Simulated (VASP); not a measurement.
# CoTe (relaxed from the CsCl type structure, space group Pm-3m): computed properties

Level of theory: PBEsol GGA, VASP's PBE PAW potentials (set 64) (plane waves; VASP 6.6.1).

* **space group**: Pm-3m (221)
* **cell**: a = 3.187 Å, b = 3.187 Å, c = 3.187 Å, α = 90.00°, β = 90.00°, γ = 90.00°
* **volume per atom**: 16.18 Å^3/atom
* **band gap (over mesh and band path)**: none (metal, semimetal or under 0.01 eV)
* **density**: 9.57 g/cm³

```yaml
crystal:
  lattice:
    - [3.18697, 0.00000, 0.00000]
    - [0.00000, 3.18697, 0.00000]
    - [0.00000, 0.00000, 3.18697]
  atoms:
    - { symbol: Co, position: [0.00000, 0.00000, 0.00000] }
    - { symbol: Te, position: [0.50000, 0.50000, 0.50000] }
```

Unless said otherwise, spin-orbit coupling is left out, though it shifts the bands of the heavy elements here.

The structure was generated: CoTe was put into the CsCl type type (Pm-3m), which need not be its known phase. It was relaxed first, which changed the volume by -20 %. Symmetry was kept, so distortions that lower it aren't found. No magnetic moments were set, so a magnetic state of lower energy and another volume isn't ruled out.
